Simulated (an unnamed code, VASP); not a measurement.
**One calculation of HfSc2N2, two programs**

```xyz
5
Lattice="-2.9921 2.9921 2.6106 2.9921 -2.9921 2.6106 2.9921 2.9921 -2.6106" Properties=species:S:1:pos:R:3 pbc="T T T"
Hf    0.0000    0.0000    2.6106
Sc    2.9921    0.0000    1.3053
Sc    0.0000    2.9921    1.3053
N     0.0000    0.0000    0.8865
N     0.0000    0.0000    4.3347
```

Alike in both runs: task single point; functional PBE; k mesh 4 × 4 × 4; occupations gaussian, width 0.1 eV; no spin polarisation.

|  | VASP | unnamed code |
| --- | --- | --- |
| version | VASP 6.6.1 | unnamed code |
| potentials or method | VASP PAW PBE potentials, release 64 (Hf_pv, Sc_sv, N) | scalar-relativistic, plane waves, PAW |
| plane-wave cutoff (eV) | 520 | 420 |
| valence electrons in the cell | 42 | 58 |

|  | VASP | unnamed code | unnamed code less VASP |
| --- | --- | --- | --- |
| gap on the k mesh at the Fermi level (eV) | none | none | - |
| pressure (GPa) | 15.7 | 14.6 | -1.09 |
| largest component of the traceless stress (GPa) | 53.13 | 51.08 | -2.044 |
| rms of the force components (eV/Å) | 4.969 | 4.719 | -0.2504 |

Atom by atom the forces differ by 0.250 eV/Å (rms over components). A gap of «none» marks a metal or a gap that the smearing closes. The functional is the same, so the differences come from potentials, cutoffs and numerics. The two sets of potentials don't hold the same shells in valence.

Caveats: the k mesh is coarse (spacing up to 0.40 Å⁻¹), so the values aren't converged; so large a pressure means that the cell lies far from this level's equilibrium, or that cutoff or potentials fall short (VASP); forces of over 1 eV/Å show positions far from the minimum, so gaps and moduli don't describe the material at rest. Spin-orbit coupling is left out, which matters for the levels of Hf.

Cost of the runs:

|  | VASP | unnamed code |
| --- | --- | --- |
| wall time | not given | 2.9 s |
| run on | 1 core | 1 thread |
| processor | Intel Xeon Platinum 8259CL (Skylake/Cascade Lake) | Arm Neoverse V2 |
| launch command | `mpirun -np 1 vasp_std > vasp.out` | `dft run input.yaml --threads 1 --pin off --max-ram 2560MiB --backend cpu --events-out ev --progress --plain --runs-dir out` |

Each run was timed once on a shared host, so it is rough. A run may also have computed things that aren't shown. The unnamed code was a development build. These times show the scale of the cost.
